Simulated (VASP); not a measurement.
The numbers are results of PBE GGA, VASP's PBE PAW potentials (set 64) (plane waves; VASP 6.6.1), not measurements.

Input for VASP

File POSCAR:
```
Bi2Se3
1.0
 10.2885980216  -2.0941897626   0.0694765935
 10.2885980216   2.0941897626   0.0694765935
  9.8380325951   0.0000000000   3.6686269985
Bi Se
2 3
Cart
 12.0673645630   0.0000000000   1.5106727866
 18.3478640753  -0.0000000000   2.2969073989
  0.0000000000   0.0000000000   0.0000000000
  6.6482617790   0.0000000000   0.8322735337
 23.7669668593  -0.0000000000   2.9753066518
```

INCAR:
```
SYSTEM = Bi2Se3
EDIFFG = -0.02   ! ionic stop
ENCUT = 520   ! plane-wave cut-off (eV)
ISMEAR = 0   ! Gaussian
PREC = Accurate
NSW = 60
LMAXMIX = 4   ! l cut-off of mixed one-centre charges
GGA = PE   ! PBE
LASPH = .TRUE.   ! aspherical one-centre terms
LWAVE = .FALSE.
EDIFF = 1E-6
ISIF = 3
SIGMA = 0.05   ! width (eV)
ALGO = Normal   ! blocked Davidson
LREAL = .FALSE.   ! projection in real space or not
IBRION = 2
NELM = 100
LCHARG = .FALSE.
```

### KPOINTS
```
Automatic mesh
0
Gamma
6 6 6
0 0 0
```

POTCAR, in this order: Bi_d Se (PBE.64 set). Program: vasp_std.

Without a dispersion term in the relaxation, distances and binding between the weakly bound layers, chains or molecules are unreliable, and so is what depends on them. Unless said otherwise, spin-orbit coupling is left out, though it shifts the bands of the heavy elements here.

Q: Predict the energy per atom (σ→0) and band gap (on the k-mesh).

A: 
```yaml
energy per atom (σ→0): -4.047 eV/atom
band gap (on the k-mesh): 0.59 eV
```

**OSZICAR**
```
...
   1 F= -.20234190E+02 E0= -.20234190E+02  d E =-.202342E+02
       N       E                     dE             d eps       ncg     rms          rms(c)
DAV:   1    -0.202342235828E+02   -0.34178E-04   -0.63475E-02  1936   0.130E+00    0.335E-02
DAV:   2    -0.202343885118E+02   -0.16493E-03   -0.18821E-03  2480   0.336E-01    0.183E-02
DAV:   3    -0.202343883856E+02    0.12629E-06   -0.52619E-05  2468   0.525E-02    0.105E-02
DAV:   4    -0.202343867737E+02    0.16119E-05   -0.41360E-06  1792   0.165E-02    0.541E-03
DAV:   5    -0.202343864198E+02    0.35384E-06   -0.45808E-06  1676   0.150E-02
   2 F= -.20234386E+02 E0= -.20234386E+02  d E =-.196771E-03
```

The compound is Bi2Se3 in the tetradymite structure. This run relaxes it. Symmetry was kept, so distortions that lower it aren't found. The start is the result of an earlier pass.
